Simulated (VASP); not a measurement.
Elastic constants (GPa) of a crystal from PBEsol GGA, VASP's PBE PAW potentials (set 64) (VASP):

|  | xx | yy | zz | yz | xz | xy |
|---|---|---|---|---|---|---|
| xx | 739.2 | 111.3 | 111.3 | 0.0 | 0.0 | 0.0 |
| yy | 111.3 | 739.2 | 111.3 | 0.0 | 0.0 | 0.0 |
| zz | 111.3 | 111.3 | 739.2 | 0.0 | 0.0 | 0.0 |
| yz | 0.0 | 0.0 | 0.0 | 176.8 | 0.0 | 0.0 |
| xz | 0.0 | 0.0 | 0.0 | 0.0 | 176.8 | 0.0 |
| xy | 0.0 | 0.0 | 0.0 | 0.0 | 0.0 | 176.8 |

Finite-difference elastic constants of metals are sensitive to mesh and smearing; shear constants can be off by tens of GPa.

Problem. Work out the Voigt, Reuss and Hill moduli, Young's modulus and Poisson's ratio.

Solution. All eigenvalues are positive (smallest 176.8 GPa), so the crystal is stable. K_V = (C11+C22+C33+2(C12+C13+C23))/9 = (2217.6 + 2×333.9)/9 = 320.6 GPa; G_V = (2217.6 − 333.9 + 3×530.4)/15 = 231.7 GPa. From the compliances, K_R = 320.6 GPa and G_R = 214.2 GPa. Hill: K = 320.6 GPa, G = 222.9 GPa, E = 9KG/(3K+G) = 543.0 GPa, ν = (3K−2G)/(2(3K+G)) = 0.218. K/G = 1.44, below Pugh's 1.75; universal anisotropy A^U = 0.41.

Problem. With a density of 7.92 g/cm³, what are the mean sound speeds?

Solution. v_l = √((K+4G/3)/ρ) = 8.83 km/s and v_t = √(G/ρ) = 5.31 km/s. The crystal is NbC (rock salt), cubic.

The compound is NbC in the rock salt structure. It was relaxed first. The electron count is odd and the run is not spin-polarised, which forces a metal.
